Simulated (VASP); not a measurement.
# YBiS3 (perovskite type (invented)) (Pm-3m) in VASP: single point with PBEsol

Aim: the single point of YBiS3 (perovskite type (invented)) with PBEsol.

Everything below comes from runs of VASP 6.6.1. Logs are shortened: lines on timing, memory, paths and dates and some standing lists are left out, and cuts for length are marked.

## 1. The cell of the first run

Symmetry: Pm-3m, No. 221, cubic system. The conventional cell has a = 5.480 Å, b = 5.480 Å, c = 5.480 Å, α = 90.00°, β = 90.00°, γ = 90.00°. Bi (site symmetry m-3m) has 12 S at 3.87 Å and 8 Y at 4.75 Å within 5.1 Å. Y (site symmetry m-3m) has 6 S at 2.74 Å within 3.6 Å. S (site symmetry 4/mmm) has 2 Y at 2.74 Å within 3.6 Å.

## 2. Single point, PBEsol

Contents of INCAR:

```
  PREC = Accurate
  ENCUT = 520
  EDIFF = 1E-6
  ISMEAR = 0
  SIGMA = 0.1
  LREAL = False
  LASPH = True
  NELM = 100
  ALGO = Normal
  ISIF = 2
  LWAVE = False
  LCHARG = False
  GGA = PS
  NBANDS = 30
```

Contents of KPOINTS:

```
Automatic mesh
0
Gamma
  4 4 4
```

Contents of POSCAR:

```
YBiS3
1.0
    5.4800000000      0.0000000000      0.0000000000
    0.0000000000      5.4800000000      0.0000000000
    0.0000000000      0.0000000000      5.4800000000
Bi Y S
1 1 3
Direct
    0.0000000000      0.0000000000      0.0000000000
    0.5000000000      0.5000000000      0.5000000000
    0.5000000000      0.5000000000      0.0000000000
    0.5000000000      0.0000000000      0.5000000000
    0.0000000000      0.5000000000      0.5000000000
```

Potentials or basis: VASP PAW PBE potentials, release 64 (Bi_d, Y_sv, S).

Command:

```console
$ cat potpaw_PBE.64/Bi_d/POTCAR potpaw_PBE.64/Y_sv/POTCAR potpaw_PBE.64/S/POTCAR > POTCAR
$ mpirun -np 1 vasp_std > vasp.out
```

OUTCAR:

```text
PREC = Accurate
   ENCUT = 520
   EDIFF = 1E-6
   ISMEAR = 0
   LREAL = False
   LASPH = True
   NELM = 100
   ISIF = 2
   GGA = PS

 ion  position               nearest neighbor table
   1  0.000  0.000  0.000-
   2  0.500  0.500  0.500-   3 2.74   4 2.74   5 2.74   3 2.74   4 2.74   5 2.74
   3  0.500  0.500  0.000-   2 2.74   2 2.74
   4  0.500  0.000  0.500-   2 2.74   2 2.74
   5  0.000  0.500  0.500-   2 2.74   2 2.74

  LATTYP: Found a simple cubic cell.
 ALAT       =     5.4800000000

  Lattice vectors:

 A1 = (   5.4800000000,   0.0000000000,   0.0000000000)
 A2 = (   0.0000000000,   5.4800000000,   0.0000000000)
 A3 = (   0.0000000000,   0.0000000000,   5.4800000000)

Analysis of symmetry for initial positions (statically):
=====================================================================
 Subroutine PRICEL returns:
 Original cell was already a primitive cell.

 Routine SETGRP: Setting up the symmetry group for a
 simple cubic supercell.

 Subroutine GETGRP returns: Found 48 space group operations
 (whereof 48 operations were pure point group operations)
 out of a pool of 48 trial point group operations.

The static configuration has the point symmetry O_h .

Analysis of symmetry for dynamics (positions and initial velocities):
=====================================================================
 Subroutine PRICEL returns:
 Original cell was already a primitive cell.

 Routine SETGRP: Setting up the symmetry group for a
 simple cubic supercell.

 Subroutine GETGRP returns: Found 48 space group operations
 (whereof 48 operations were pure point group operations)
 out of a pool of 48 trial point group operations.

The dynamic configuration has the point symmetry O_h .

 Subroutine INISYM returns: Found 48 space group operations
 (whereof 48 operations are pure point group operations),
 and found     1 'primitive' translations

----------------------------------------------------------------------------------------

                                     Primitive cell

  volume of cell :     164.5666

  direct lattice vectors                    reciprocal lattice vectors
     5.480000000  0.000000000  0.000000000     0.182481752  0.000000000  0.000000000
     0.000000000  5.480000000  0.000000000     0.000000000  0.182481752  0.000000000
     0.000000000  0.000000000  5.480000000     0.000000000  0.000000000  0.182481752

  length of vectors
     5.480000000  5.480000000  5.480000000     0.182481752  0.182481752  0.182481752

  position of ions in fractional coordinates (direct lattice)
     0.000000000  0.000000000  0.000000000
     0.500000000  0.500000000  0.500000000
     0.500000000  0.500000000  0.000000000
     0.500000000  0.000000000  0.500000000
     0.000000000  0.500000000  0.500000000

  ion indices of the primitive-cell ions
   primitive index   ion index
                 1           1
                 2           2
                 3           3
                 4           4
                 5           5

----------------------------------------------------------------------------------------

 KPOINTS: Automatic mesh

Automatic generation of k-mesh.
 Grid dimensions read from file:
 generate k-points for:    4    4    4

 Generating k-lattice:

  Cartesian coordinates                     Fractional coordinates (reciprocal lattice)
     0.045620438  0.000000000  0.000000000     0.250000000  0.000000000  0.000000000
     0.000000000  0.045620438  0.000000000     0.000000000  0.250000000  0.000000000
     0.000000000  0.000000000  0.045620438     0.000000000  0.000000000  0.250000000

  Length of vectors
     0.045620438  0.045620438  0.045620438

  Shift w.r.t. Gamma in fractional coordinates (k-lattice)
     0.000000000  0.000000000  0.000000000

 Subroutine IBZKPT returns following result:
 ===========================================

 Found     10 irreducible k-points:

 Following reciprocal coordinates:
            Coordinates               Weight
  0.000000  0.000000  0.000000      1.000000
  0.250000  0.000000  0.000000      6.000000
  0.500000  0.000000  0.000000      3.000000
  0.250000  0.250000  0.000000     12.000000
  0.500000  0.250000  0.000000     12.000000
  0.500000  0.500000  0.000000      3.000000
  0.250000  0.250000  0.250000      8.000000
  0.500000  0.250000  0.250000     12.000000
  0.500000  0.500000  0.250000      6.000000
  0.500000  0.500000  0.500000      1.000000
   k-points           NKPTS =     10   k-points in BZ     NKDIM =     10   number of bands    NBANDS=     30
   number of dos      NEDOS =    301   number of ions     NIONS =      5
   total plane-waves  NPLWV =  74088
   dimension x,y,z NGX =    42 NGY =   42 NGZ =   42
   dimension x,y,z NGXF=    84 NGYF=   84 NGZF=   84
   ions per type =               1   1   3
   NGX,Y,Z   is equivalent  to a cutoff of  12.74, 12.74, 12.74 a.u.
   NGXF,Y,Z  is equivalent  to a cutoff of  25.48, 25.48, 25.48 a.u.
 SYSTEM =  unknown system
   PREC   = accura    normal or accurate (medium, high low for compatibility)
   ISTART =      0    job   : 0-new  1-cont  2-samecut
   ICHARG =      2    charge: 1-file 2-atom 10-const
   ISPIN  =      1    spin polarized calculation?
   LNONCOLLINEAR =      F non collinear calculations
   LSORBIT =      F    spin-orbit coupling
   LASPH  =      T    aspherical Exc in radial PAW
   ENCUT  =  520.0 eV  38.22 Ry    6.18 a.u.  10.19 10.19 10.19*2*pi/ulx,y,z
   NELM   =    100;   NELMIN=  2; NELMDL= -5     # of ELM steps
   EDIFF  = 0.1E-05   stopping-criterion for ELM
   LREAL  =      F    real-space projection
[... 7 lines left out ...]
   TEBEG  =    0.0;   TEEND  =   0.0 temperature during run
   PSTRESS=    0.0 pullay stress
   NELECT =      44.0000    total number of electrons
   NUPDOWN=      -1.0000    fix difference up-down
   EMIN   =  10.00;   EMAX   =-10.00  energy-range for DOS
   EFERMI =   0.00;   METHOD = LEGACY
   ISMEAR =     0;   SIGMA  =   0.10  broadening in eV -4-tet -1-fermi 0-gaus
   EFERMI_NEDOS =   21; number of points for ismear=-14 and -15
   IALGO  =     38    algorithm
   IMIX   =      4    mixing-type and parameters
     AMIX     =   0.40;   BMIX     =  1.00
     AMIX_MAG =   1.60;   BMIX_MAG =  1.00
  volume/ion in A,a.u.               =      32.91       222.11
  Fermi-wavevector in a.u.,A,eV,Ry     =   1.054658  1.993015 15.133820  1.112304
  Thomas-Fermi vector in A             =   2.189827
   LORBIT       =      0    0 simple, 1 ext, 2 COOP (PROOUT), +10 PAW based schemes
   GGA     = PS    functional components
   LHFCALC =     F    Hartree Fock is set to
   AEXX    =    0.0000 exact exchange contribution
   IVDW    =     0    specifies the selected vdW correction
   LEPSILON=     F    determine dielectric tensor
   LRPA    =     F    only Hartree local field effects (RPA)
 non-spin polarized calculation
 Gauss-broadening in eV      SIGMA  =   0.10
  energy-cutoff  :      520.00
  volume of cell :      164.57
 maximum number of plane-waves:      4468
 NGX is ok and might be reduce to    42
   NGX = 21   NGY = 21   NGZ = 21

 number of electron      43.9999995 magnetization

 Free energy of the ion-electron system (eV)
  ---------------------------------------------------
  ext. energy  EPLUGINS =         0.00000000
  ---------------------------------------------------
  free energy    TOTEN  =       -25.83983344 eV

  energy without entropy =      -25.83176964  energy(sigma->0) =      -25.83580154

 E-fermi :   1.6237     XC(G=0):  -8.6108

 val. band max:        1.5533813701   @ k =   0.5000   0.5000   0.0000
 cond. band min:       1.8260890022   @ k =   0.5000   0.5000   0.0000
 fundamental gap:      0.2727076321
 Fermi energy:         1.6237037056

 k-point     1 :       0.0000    0.0000    0.0000
  band No.  band energies     occupation
      1     -39.8844      2.00000
      2     -22.0774      2.00000
      3     -22.0774      2.00000
      4     -22.0733      2.00000
      5     -22.0733      2.00000
      6     -22.0733      2.00000
[... 22 lines left out ...]
     29       6.2230      0.00000
     30       6.2230      0.00000

 k-point     2 :       0.2500    0.0000    0.0000
  band No.  band energies     occupation
      1     -39.8843      2.00000
      2     -22.0774      2.00000
      3     -22.0772      2.00000
      4     -22.0733      2.00000
      5     -22.0733      2.00000
      6     -22.0733      2.00000
[... 22 lines left out ...]
     29       6.2305      0.00000
     30       6.6892      0.00000

 k-point     3 :       0.5000    0.0000    0.0000
  band No.  band energies     occupation
      1     -39.8842      2.00000
      2     -22.0774      2.00000
      3     -22.0769      2.00000
      4     -22.0734      2.00000
      5     -22.0734      2.00000
      6     -22.0733      2.00000
[... 22 lines left out ...]
     29       6.2367      0.00000
     30       6.8259      0.00000

 k-point     4 :       0.2500    0.2500    0.0000
  band No.  band energies     occupation
      1     -39.8842      2.00000
      2     -22.0773      2.00000
      3     -22.0770      2.00000
      4     -22.0734      2.00000
      5     -22.0733      2.00000
      6     -22.0733      2.00000
[... 22 lines left out ...]
     29       6.4350      0.00000
     30       7.8080      0.00000

 k-point     5 :       0.5000    0.2500    0.0000
  band No.  band energies     occupation
      1     -39.8842      2.00000
      2     -22.0772      2.00000
      3     -22.0769      2.00000
      4     -22.0735      2.00000
      5     -22.0734      2.00000
      6     -22.0733      2.00000
[... 22 lines left out ...]
     29       6.4642      0.00000
     30       8.1359      0.00000

 k-point     6 :       0.5000    0.5000    0.0000
  band No.  band energies     occupation
      1     -39.8841      2.00000
      2     -22.0772      2.00000
      3     -22.0767      2.00000
      4     -22.0736      2.00000
      5     -22.0734      2.00000
      6     -22.0734      2.00000
[... 22 lines left out ...]
     29       6.8259      0.00000
     30       9.2868      0.00000

 k-point     7 :       0.2500    0.2500    0.2500
  band No.  band energies     occupation
      1     -39.8842      2.00000
      2     -22.0770      2.00000
      3     -22.0770      2.00000
      4     -22.0734      2.00000
      5     -22.0734      2.00000
      6     -22.0734      2.00000
[... 22 lines left out ...]
     29       7.7839      0.00000
     30       7.7839      0.00000

 k-point     8 :       0.5000    0.2500    0.2500
  band No.  band energies     occupation
      1     -39.8841      2.00000
      2     -22.0770      2.00000
      3     -22.0768      2.00000
      4     -22.0735      2.00000
      5     -22.0734      2.00000
      6     -22.0734      2.00000
[... 22 lines left out ...]
     29       7.6594      0.00000
     30       8.2740      0.00000

 k-point     9 :       0.5000    0.5000    0.2500
  band No.  band energies     occupation
      1     -39.8840      2.00000
      2     -22.0769      2.00000
      3     -22.0767      2.00000
      4     -22.0735      2.00000
      5     -22.0734      2.00000
      6     -22.0734      2.00000
[... 22 lines left out ...]
     29       7.5933      0.00000
     30       8.6008      0.00000

 k-point    10 :       0.5000    0.5000    0.5000
  band No.  band energies     occupation
      1     -39.8839      2.00000
      2     -22.0767      2.00000
      3     -22.0767      2.00000
      4     -22.0735      2.00000
      5     -22.0735      2.00000
      6     -22.0735      2.00000
[... 22 lines left out ...]
     29       7.5811      0.00000
     30       7.5811      0.00000

------------------------ aborting loop because EDIFF is reached ----------------------------------------

  FORCE on cell =-STRESS in cart. coord.  units (eV):
  Direction    XX          YY          ZZ          XY          YZ          ZX
  --------------------------------------------------------------------------------------
  -------------------------------------------------------------------------------------
  Total       -8.6207548     -8.6207548     -8.6207548      0.0000000      0.0000000     -0.0000000
  in kB      -83.9294159    -83.9294159    -83.9294159      0.0000000      0.0000000     -0.0000000
  external PRESSURE =     -83.9294159 kB  Pullay stress =       0.0000000 kB

 VOLUME and BASIS-vectors are now :
 -----------------------------------------------------------------------------
  energy-cutoff  :      520.00
  volume of cell :      164.57
      direct lattice vectors                 reciprocal lattice vectors
     5.480000000  0.000000000  0.000000000     0.182481752  0.000000000  0.000000000
     0.000000000  5.480000000  0.000000000     0.000000000  0.182481752  0.000000000
     0.000000000  0.000000000  5.480000000     0.000000000  0.000000000  0.182481752

 POSITION                                       TOTAL-FORCE (eV/Angst)
 -----------------------------------------------------------------------------------
      0.00000      0.00000      0.00000         0.000000      0.000000      0.000000
      2.74000      2.74000      2.74000         0.000000      0.000000      0.000000
      2.74000      2.74000      0.00000         0.000000      0.000000      0.000000
      2.74000      0.00000      2.74000         0.000000      0.000000      0.000000
      0.00000      2.74000      2.74000         0.000000      0.000000      0.000000
 -----------------------------------------------------------------------------------
    total drift:                                0.000000     -0.000000     -0.000000

  FREE ENERGIE OF THE ION-ELECTRON SYSTEM (eV)
  ---------------------------------------------------
  free  energy   TOTEN  =       -25.8398334391 eV

  energy  without entropy=      -25.8317696429  energy(sigma->0) =      -25.83580154
```

Run time: 45 s. Hardware: 1 thread of Intel Xeon Platinum 8375C at 2.90GHz (Ice Lake), shared host; peak memory 0.27 GiB.

Results:

- Free energy: -25.8398 eV
- Pressure: -8.4 GPa
- Band gap on the k mesh: zero (band 22 reaches 1.84 eV, above the bottom of band 23 at 1.38 eV)

Levels at points of the mesh, in eV from the Fermi level:
```
           k point  band 19  band 20  band 21  band 22  band 23  band 24  band 25  band 26
(0.00, 0.00, 0.00)    -0.54    -0.46    -0.46    -0.46     1.37     1.37     1.37     2.79
(0.50, 0.00, 0.00)    -1.04    -0.79    -0.27    -0.27    -0.24     0.79     0.79     2.89
(0.50, 0.50, 0.00)    -1.23    -1.23    -1.12    -0.07     0.20     1.12     1.12     4.44
(0.50, 0.50, 0.50)    -2.07     0.21     0.21     0.21     1.25     1.25     1.25     5.37
```

Caveat: the PAW data sets were made with another functional, which shifts forces and pressure a little; spin-orbit coupling is left out, which moves the levels of the heavy elements.
